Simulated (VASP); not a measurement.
# MgP2C (R-3m) in VASP: single point with r2SCAN

Aim: the single point of MgP2C with r2SCAN.

Program: VASP 6.6.1. These are calculated values, not measurements. Logs are shortened: lines on timing, memory, paths and dates and some standing lists are left out, and cuts for length are marked.

## 1. The cell of the first run

The structure is trigonal, space group R-3m (No. 166). Conventional cell: a = 4.204 Å, b = 4.204 Å, c = 17.064 Å, α = 90.00°, β = 90.00°, γ = 120.00°. Within 3.8 Å of Mg (site symmetry -3m) lie 6 P at 2.71 Å and 6 C at 3.74 Å. C (site symmetry -3m) has 2 P at 1.64 Å within 2.2 Å. P (site symmetry 3m) has 1 C at 1.64 Å within 2.2 Å.

## 2. Single point, r2SCAN

POSCAR

```
MgP2C
1.0
    2.1018300405      1.2134921397      5.6880734183
   -2.1018300405      1.2134921397      5.6880734183
    0.0000000000     -2.4269842794      5.6880734183
Mg C P
1 1 2
Direct
    0.0000000000      0.0000000000      0.0000000000
    0.5000000000      0.5000000000      0.5000000000
    0.4040421832      0.4040421832      0.4040421832
    0.5959578168      0.5959578168      0.5959578168
```

INCAR.step1

```
  ALGO = Normal
  EDIFF = 1E-4
  ENCUT = 520
  GGA = PE
  ISMEAR = 0
  LASPH = T
  LCHARG = F
  LREAL = F
  LWAVE = T
  NBANDS = 16
  NELM = 100
  PREC = Accurate
  SIGMA = 0.03
```

INCAR.step2

```
  ALGO = Normal
  EDIFF = 1E-7
  ENCUT = 520
  ISIF = 2
  ISMEAR = 0
  ISTART = 1
  LASPH = T
  LCHARG = F
  LMIXTAU = T
  LREAL = F
  LWAVE = F
  METAGGA = R2SCAN
  NBANDS = 16
  NELM = 100
  PREC = Accurate
  SIGMA = 0.03
```

KPOINTS

```
k-points
0
Gamma
  8 8 8
```

Potentials or basis: VASP PAW PBE potentials, release 64 (Mg, C, P).

On the command line:

```bash
cat potpaw_PBE.64/Mg/POTCAR potpaw_PBE.64/C/POTCAR potpaw_PBE.64/P/POTCAR > POTCAR
cp INCAR.step1 INCAR
mpirun -np 1 vasp_std > vasp.out
cp INCAR.step2 INCAR
mpirun -np 1 vasp_std > vasp.out
```

OUTCAR:

```text
EDIFF = 1E-7
   ENCUT = 520
   ISIF = 2
   ISMEAR = 0
   ISTART = 1
   LASPH = T
   LREAL = F
   METAGGA = R2SCAN
   NELM = 100
   PREC = Accurate

 ion  position               nearest neighbor table
   1  0.000  0.000  0.000-   4 2.71   4 2.71   3 2.71   3 2.71   4 2.71   3 2.71
   2  0.500  0.500  0.500-   3 1.64   4 1.64
   3  0.404  0.404  0.404-   2 1.64   1 2.71   1 2.71   1 2.71
   4  0.596  0.596  0.596-   2 1.64   1 2.71   1 2.71   1 2.71

  LATTYP: Found a trigonal (rhomboedric) cell.
 ALAT       =     6.1842082682
 COS(alpha) =     0.7689760679

  Lattice vectors:

 A1 = (   2.1018300405,   1.2134921397,   5.6880734183)
 A2 = (  -2.1018300405,   1.2134921397,   5.6880734183)
 A3 = (   0.0000000000,  -2.4269842794,   5.6880734183)

Analysis of symmetry for initial positions (statically):
=====================================================================
 Subroutine PRICEL returns:
 Original cell was already a primitive cell.

 Routine SETGRP: Setting up the symmetry group for a
 trigonal (rhombohedral) supercell.

 Subroutine GETGRP returns: Found 12 space group operations
 (whereof 12 operations were pure point group operations)
 out of a pool of 12 trial point group operations.

The static configuration has the point symmetry D_3d.

Analysis of symmetry for dynamics (positions and initial velocities):
=====================================================================
 Subroutine PRICEL returns:
 Original cell was already a primitive cell.

 Routine SETGRP: Setting up the symmetry group for a
 trigonal (rhombohedral) supercell.

 Subroutine GETGRP returns: Found 12 space group operations
 (whereof 12 operations were pure point group operations)
 out of a pool of 12 trial point group operations.

The dynamic configuration has the point symmetry D_3d.

 Subroutine INISYM returns: Found 12 space group operations
 (whereof 12 operations are pure point group operations),
 and found     1 'primitive' translations

----------------------------------------------------------------------------------------

                                     Primitive cell

  volume of cell :      87.0464

[... 90 lines left out ...]
   ENCUT  =  520.0 eV  38.22 Ry    6.18 a.u.  11.50 11.50 11.50*2*pi/ulx,y,z
   NELM   =    100;   NELMIN=  2; NELMDL=  0     # of ELM steps
   EDIFF  = 0.1E-06   stopping-criterion for ELM
   LREAL  =      F    real-space projection
   EDIFFG = 0.1E-05   stopping-criterion for IOM
   NSW    =      0    number of steps for IOM
   IBRION =     -1    ionic relax: 0-MD 1-quasi-New 2-CG
   NFREE  =      0    steps in history (QN), initial steepest desc. (CG)
   ISIF   =      2    stress and relaxation
   ISYM   =      2    0-nonsym 1-usesym 2-fastsym
   POTIM  = 0.5000    time-step for ionic-motion
   TEBEG  =    0.0;   TEEND  =   0.0 temperature during run
   PSTRESS=    0.0 pullay stress
   NELECT =      16.0000    total number of electrons
   NUPDOWN=      -1.0000    fix difference up-down
   EMIN   =  10.00;   EMAX   =-10.00  energy-range for DOS
   EFERMI =   0.00;   METHOD = LEGACY
   ISMEAR =     0;   SIGMA  =   0.03  broadening in eV -4-tet -1-fermi 0-gaus
   EFERMI_NEDOS =   21; number of points for ismear=-14 and -15
   IALGO  =     38    algorithm
   IMIX   =      4    mixing-type and parameters
     AMIX     =   0.40;   BMIX     =  1.00
     AMIX_MAG =   1.60;   BMIX_MAG =  1.00
  volume/ion in A,a.u.               =      21.76       146.85
  Fermi-wavevector in a.u.,A,eV,Ry     =   0.930817  1.758990 11.788374  0.866421
  Thomas-Fermi vector in A             =   2.057246
   LORBIT       =      0    0 simple, 1 ext, 2 COOP (PROOUT), +10 PAW based schemes
   METAGGA = R2SCAN    functional components
   LHFCALC =     F    Hartree Fock is set to
   AEXX    =    0.0000 exact exchange contribution
   IVDW    =     0    specifies the selected vdW correction
   LEPSILON=     F    determine dielectric tensor
   LRPA    =     F    only Hartree local field effects (RPA)
 non-spin polarized calculation
 Gauss-broadening in eV      SIGMA  =   0.03
  energy-cutoff  :      520.00
  volume of cell :       87.05
 maximum number of plane-waves:      2367
 NGX is ok and might be reduce to    48
   NGX = 23   NGY = 23   NGZ = 23

 number of electron      16.0000000 magnetization

 Free energy of the ion-electron system (eV)
  ---------------------------------------------------
  ext. energy  EPLUGINS =         0.00000000
  ---------------------------------------------------
  free energy    TOTEN  =       -31.00667144 eV

  energy without entropy =      -31.00666118  energy(sigma->0) =      -31.00666631

 E-fermi :   2.4759     XC(G=0):  -8.7351

 val. band max:        2.4239547953   @ k =   0.5000   0.5000   0.0000
 cond. band min:       2.5276357217   @ k =   0.5000   0.0000   0.0000
 fundamental gap:      0.1036809264
 Fermi energy:         2.4759216459

 k-point     1 :       0.0000    0.0000    0.0000
  band No.  band energies     occupation
      1     -12.4690      2.00000
      2      -8.9595      2.00000
      3      -6.2799      2.00000
      4      -0.6729      2.00000
      5      -0.6227      2.00000
      6      -0.6227      2.00000
[... 433 lines left out ...]
      3      -5.3150      2.00000
      4      -2.0779      2.00000
      5      -1.1956      2.00000
      6      -0.7378      2.00000
[... 8 lines left out ...]
     15       9.7360      0.00000
     16       9.9030      0.00000

 [... further k-points ...]

------------------------ aborting loop because EDIFF is reached ----------------------------------------

  FORCE on cell =-STRESS in cart. coord.  units (eV):
  Direction    XX          YY          ZZ          XY          YZ          ZX
  --------------------------------------------------------------------------------------
  -------------------------------------------------------------------------------------
  Total       -0.0939375     -0.0939375     -0.5516684      0.0000000      0.0000000      0.0000000
  in kB       -1.7290140     -1.7290140    -10.1540118      0.0000000      0.0000000      0.0000000
  external PRESSURE =      -4.5373466 kB  Pullay stress =       0.0000000 kB

 VOLUME and BASIS-vectors are now :
 -----------------------------------------------------------------------------
  energy-cutoff  :      520.00
  volume of cell :       87.05
      direct lattice vectors                 reciprocal lattice vectors
     2.101830040  1.213492140  5.688073418     0.237887931  0.137344661  0.058602150
    -2.101830040  1.213492140  5.688073418    -0.237887931  0.137344661  0.058602150
     0.000000000 -2.426984279  5.688073418     0.000000000 -0.274689322  0.058602150

 POSITION                                       TOTAL-FORCE (eV/Angst)
 -----------------------------------------------------------------------------------
      0.00000      0.00000      0.00000         0.000000      0.000000      0.000000
      0.00000      0.00000      8.53211        -0.000000      0.000000      0.000000
      0.00000      0.00000      6.89466         0.000000      0.000000      0.135692
      0.00000      0.00000     10.16956         0.000000     -0.000000     -0.135692
 -----------------------------------------------------------------------------------
    total drift:                                0.000000      0.000000     -0.000000

  FREE ENERGIE OF THE ION-ELECTRON SYSTEM (eV)
  ---------------------------------------------------
  free  energy   TOTEN  =       -31.0066714391 eV

  energy  without entropy=      -31.0066611774  energy(sigma->0) =      -31.00666631
```

OUTCAR.step1:

```text
EDIFF = 1E-4
   ENCUT = 520
   GGA = PE
   ISMEAR = 0
[... 686 lines left out ...]
      0.00000      0.00000      0.00000        -0.000000     -0.000000      0.000000
      0.00000      0.00000      8.53211         0.000000     -0.000000      0.000000
      0.00000      0.00000      6.89466        -0.000000      0.000000     -0.322022
      0.00000      0.00000     10.16956        -0.000000      0.000000      0.322022
 -----------------------------------------------------------------------------------
    total drift:                                0.000000      0.000000     -0.000000

  FREE ENERGIE OF THE ION-ELECTRON SYSTEM (eV)
  ---------------------------------------------------
  free  energy   TOTEN  =       -20.2859043550 eV

  energy  without entropy=      -20.2855912152  energy(sigma->0) =      -20.28574779
```

OSZICAR.step1:

```text
N       E                     dE             d eps       ncg     rms          rms(c)
DAV:   1     0.501802463692E+02    0.50180E+02   -0.62464E+03  2080   0.811E+02
DAV:   2    -0.172885115623E+02   -0.67469E+02   -0.61405E+02  2792   0.141E+02
DAV:   3    -0.220629380073E+02   -0.47744E+01   -0.47181E+01  2872   0.391E+01
DAV:   4    -0.221409757422E+02   -0.78038E-01   -0.78002E-01  2640   0.602E+00
DAV:   5    -0.221426996183E+02   -0.17239E-02   -0.17238E-02  2848   0.869E-01    0.113E+01
DAV:   6    -0.205373761466E+02    0.16053E+01   -0.30115E+00  2400   0.146E+01    0.616E+00
DAV:   7    -0.203200973156E+02    0.21728E+00   -0.98507E-01  2288   0.651E+00    0.402E+00
DAV:   8    -0.202940587295E+02    0.26039E-01   -0.32792E-01  2840   0.290E+00    0.924E-01
DAV:   9    -0.202852606512E+02    0.87981E-02   -0.16126E-02  2712   0.974E-01    0.512E-01
DAV:  10    -0.202859107097E+02   -0.65006E-03   -0.10188E-02  2408   0.529E-01    0.175E-01
DAV:  11    -0.202859043550E+02    0.63547E-05   -0.36359E-04  2904   0.119E-01
   1 F= -.20285904E+02 E0= -.20285748E+02  d E =-.313140E-03
```

It took 4.6 min on 1 thread of Intel Xeon 6975P-C (Granite Rapids), shared host; peak memory 0.41 GiB.

What came out:

```
Free energy            : -31.0067 eV
Pressure               : -0.5 GPa
Largest force          : 0.136 eV/Å
Band gap on the k mesh : 0.10 eV (least direct gap 0.94 eV)
```

Forces in eV/Å, atoms in the order of the input:
```
Mg   0.000  0.000  0.000
C    0.000  0.000  0.000
P    0.000  0.000  0.136
P    0.000  0.000 -0.136
```

Levels at points of the mesh, in eV from the valence-band top:
| k point | band 6 | band 7 | band 8 | band 9 | band 10 | band 11 |
| --- | --- | --- | --- | --- | --- | --- |
| (0.00, 0.00, 0.00) | -3.05 | -0.89 | -0.89 | 2.65 | 2.65 | 3.32 |
| (0.50, 0.00, 0.00) | -3.26 | -1.94 | -1.86 | 0.10 | 3.52 | 3.72 |
| (0.50, 0.50, 0.00) | -3.76 | -3.11 | 0.00 | 0.94 | 1.94 | 2.80 |
| (0.50, 0.50, 0.50) | -3.25 | -0.09 | -0.09 | 1.92 | 1.92 | 2.38 |

Caveat: semilocal functionals underestimate gaps, and a narrow one can read as zero; the PAW data sets were made with another functional, which shifts forces and pressure a little. A k mesh can miss the band edges.
